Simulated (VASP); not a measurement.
A convergence study with VASP on TiO2 (space group no. 141 when undisturbed): a few settings are varied, all else stays as given below, so the limit is that of these other settings. One atom is moved off its site, so that forces are finite.

```
TiO2
1.0
   -1.88304     1.88304     4.73123
    1.88304    -1.88304     4.73123
    1.88304     1.88304    -4.73123
Ti O
2 4
Direct
  0.75528   0.25528   0.50000
  0.00000   0.00000   0.00000
  0.54200   0.04200   0.50000
  0.79200   0.79200   0.00000
  0.20800   0.20800   0.00000
  0.95800   0.45800   0.50000
```

Computed with LDA (Ceperley-Alder, Perdew-Zunger), VASP's LDA PAW potentials (set 64) (plane waves; VASP 6.6.1). The last row used: 400 eV cut-off, 9×9×9 Γ-centred mesh, Fermi-Dirac smearing of 0.020 eV, potentials Ti_sv O.

```json
[
 {"setting": "NBANDS = 24", "pressure (GPa)": "-8.07", "irreducible k-points": "125"},
 {"setting": "NBANDS = 25", "pressure (GPa)": "-8.08", "irreducible k-points": "125"},
 {"setting": "NBANDS = 26", "pressure (GPa)": "-8.09", "irreducible k-points": "125"},
 {"setting": "NBANDS = 27", "pressure (GPa)": "-8.09", "irreducible k-points": "125"},
 {"setting": "NBANDS = 28", "pressure (GPa)": "-8.08", "irreducible k-points": "125"},
 {"setting": "NBANDS = 30", "pressure (GPa)": "-8.09", "irreducible k-points": "125"},
 {"setting": "NBANDS = 34", "pressure (GPa)": "-8.07", "irreducible k-points": "125"},
 {"setting": "NBANDS = 40", "pressure (GPa)": "-8.08", "irreducible k-points": "125"},
 {"setting": "NBANDS = 56", "pressure (GPa)": "-8.12", "irreducible k-points": "125"}
]
```

**Question.** Judging by the table, does the pressure depend on the number of empty bands here, and why?

**Answer.** 
- No. It stays between -8.07 and -8.12 GPa without a steady trend, and such small differences are numerical scatter. TiO2 is an insulator whose valence electrons just fill 24 bands, so further bands are empty and add nothing to the density.

VASP warned of too few bands at NBANDS = 24.

Left out are rungs that failed or repeat a setting and relaxations that didn't move; long series are thinned to 24 rows.

The structure is a typed TiO2 crystal (space group no. 141). The cell was not relaxed at this level, it is distorted from the ideal structure. The warning at NBANDS = 24 means that the highest band is occupied, as no empty band is left in the run; the pressure is hardly affected.
